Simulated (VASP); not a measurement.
Calculation: rev-vdW-DF2, VASP's PBE PAW potentials (set 64) (plane waves; VASP 6.6.1).

Input for VASP

### INCAR
```
PARAM1  =  0.1234568
SYSTEM  =  Tm
AGGAC  =  0.0
EDIFF  =  1E-6
EDIFFG  =  -0.01   # ionic stop
IBRION  =  2
LUSE_VDW  =  .TRUE.
LMAXMIX  =  6
GGA  =  MK
LASPH  =  .TRUE.   # aspherical one-centre terms
ALGO  =  Normal   # blocked Davidson
NSW  =  60
ZAB_VDW  =  -1.8867
LCHARG  =  .FALSE.
PARAM2  =  0.7114
NELM  =  100   # most electronic steps
LWAVE  =  .FALSE.
LREAL  =  .FALSE.   # projection in real space or not
PREC  =  Accurate
ENCUT  =  520
SIGMA  =  0.1   # width (eV)
ISMEAR  =  1   # Methfessel-Paxton
ISIF  =  3   # ions, shape and volume
```

### POSCAR
```
Tm
1.0
  1.7601377218  -3.0486480319   0.0000000000
  1.7601377218   3.0486480319   0.0000000000
  0.0000000000   0.0000000000   5.4320145870
Tm
2
Cartesian
  1.7601377218   1.0162180431   1.3580036468
  1.7601377218  -1.0162180431   4.0740109402
```

File KPOINTS:
```
Regular mesh
0
G
  11 11 6
0 0 0
```

POTCAR, in this order: Tm_3 (PBE.64 set). Program: vasp_std.

The run wrote:

OSZICAR:
```
       N       E                     dE             d eps       ncg     rms          rms(c)
DAV:   1     0.708655978321E+02    0.70866E+02   -0.85327E+03  1680   0.131E+03
DAV:   2     0.114079579388E+00   -0.70752E+02   -0.69718E+02  1712   0.405E+02
DAV:   3    -0.430972375062E+01   -0.44238E+01   -0.41667E+01  2705   0.627E+01
DAV:   4    -0.443174758308E+01   -0.12202E+00   -0.11748E+00  2642   0.829E+00
DAV:   5    -0.443375861874E+01   -0.20110E-02   -0.20092E-02  2378   0.948E-01    0.239E+01
DAV:   6    -0.444479330912E+01   -0.11035E-01   -0.26475E-02  2631   0.193E+00    0.142E+01
DAV:   7    -0.446192047960E+01   -0.17127E-01   -0.50668E-02  2531   0.265E+00    0.372E-01
DAV:   8    -0.446185686484E+01    0.63615E-04   -0.29229E-03  2172   0.490E-01    0.641E-02
DAV:   9    -0.446189077166E+01   -0.33907E-04   -0.20048E-04  2685   0.148E-01    0.285E-02
DAV:  10    -0.446188959787E+01    0.11738E-05   -0.27216E-05  2408   0.488E-02    0.413E-02
DAV:  11    -0.446188995905E+01   -0.36117E-06   -0.35230E-06  1769   0.180E-02
   1 F= -.44618900E+01 E0= -.44628951E+01  d E =-.446189E+01
```

### OUTCAR
```
------------------------ aborting loop because EDIFF is reached ----------------------------------------
  FORCE on cell =-STRESS in cart. coord.  units (eV):
  Direction    XX          YY          ZZ          XY          YZ          ZX
  --------------------------------------------------------------------------------------
  Total       -0.0090721     -0.0090721     -0.0002919      0.0000000     -0.0000000      0.0000000
  in kB       -0.2493304     -0.2493304     -0.0080228      0.0000000     -0.0000000      0.0000000
  external PRESSURE =      -0.1688945 kB  Pullay stress =       0.0000000 kB
  volume of cell :       58.30
      direct lattice vectors                 reciprocal lattice vectors
     1.760137722 -3.048648032  0.000000000     0.284068680 -0.164007125  0.000000000
     1.760137722  3.048648032  0.000000000     0.284068680  0.164007125  0.000000000
     0.000000000  0.000000000  5.432014587     0.000000000  0.000000000  0.184093762
 POSITION                                       TOTAL-FORCE (eV/Angst)
 -----------------------------------------------------------------------------------
      1.76014      1.01622      1.35800         0.000000      0.000000      0.000000
      1.76014     -1.01622      4.07401        -0.000000     -0.000000      0.000000
 -----------------------------------------------------------------------------------
    total drift:                                0.000000      0.000069     -0.000012
  FREE ENERGIE OF THE ION-ELECTRON SYSTEM (eV)
  ---------------------------------------------------
  free  energy   TOTEN  =        -4.4618899590 eV

  energy  without entropy=       -4.4649054020  energy(sigma->0) =       -4.46289511

 reached required accuracy - stopping structural energy minimisation
```
(Selected blocks of OUTCAR.)

**OUTCAR**
```
 val. band max:        2.9691210511   @ k =   0.4545   0.0909   0.3333

 cond. band min:       2.9920356584   @ k =   0.2727   0.0909   0.0000


 Fermi energy:         2.9698875378

 k-point     1 :       0.0000    0.0000    0.0000
  band No.  band energies     occupation
      1     -22.6776      2.00000
      2     -22.1421      2.00000
      3     -22.1421      2.00000
      4     -22.0305      2.00000
      5     -22.0305      2.00000
      6     -21.9753      2.00000
      7      -2.7885      2.00000
      8       0.6175      2.00000
      9       4.1463     -0.00000
     10       4.9676     -0.00000
     11       4.9676     -0.00000
     12       5.5236      0.00000
     13       5.7504      0.00000

 k-point     2 :       0.0909   -0.0000    0.0000
  band No.  band energies     occupation
      1     -22.6609      2.00000
      2     -22.1739      2.00000
      3     -22.1534      2.00000
      4     -22.0645      2.00000
      5     -22.0343      2.00000
      6     -21.9839      2.00000
      7      -2.5857      2.00000
      8       0.8156      2.00000
      9       3.9296     -0.00000
     10       4.4996     -0.00000
     11       5.1597      0.00000
     12       5.4981      0.00000
     13       5.9195      0.00000

 k-point     3 :       0.1818   -0.0000    0.0000
  band No.  band energies     occupation
      1     -22.6136      2.00000
      2     -22.2595      2.00000
      3     -22.1826      2.00000
      4     -22.1530      2.00000
      5     -22.0455      2.00000
      6     -22.0098      2.00000
      7      -2.0080      2.00000
      8       1.3365      2.00000
      9       3.4021     -0.00000
     10       3.7902     -0.00000
     11       4.9756      0.00000
     12       5.4764      0.00000
     13       5.5576      0.00000

 k-point     4 :       0.2727    0.0000    0.0000
  band No.  band energies     occupation
      1     -22.5433      2.00000
      2     -22.3723      2.00000
      3     -22.2634      2.00000
...
```

The 4f electrons are frozen in the core of the lanthanide potential, so the 4f levels and their magnetism are missing. Tm is a metal: the band maximum and minimum printed above are only the levels nearest the Fermi energy on this k-mesh, not the edges of a gap.

The crystal is elemental Tm in the hcp structure. It was relaxed first. The start is the result of an earlier pass.
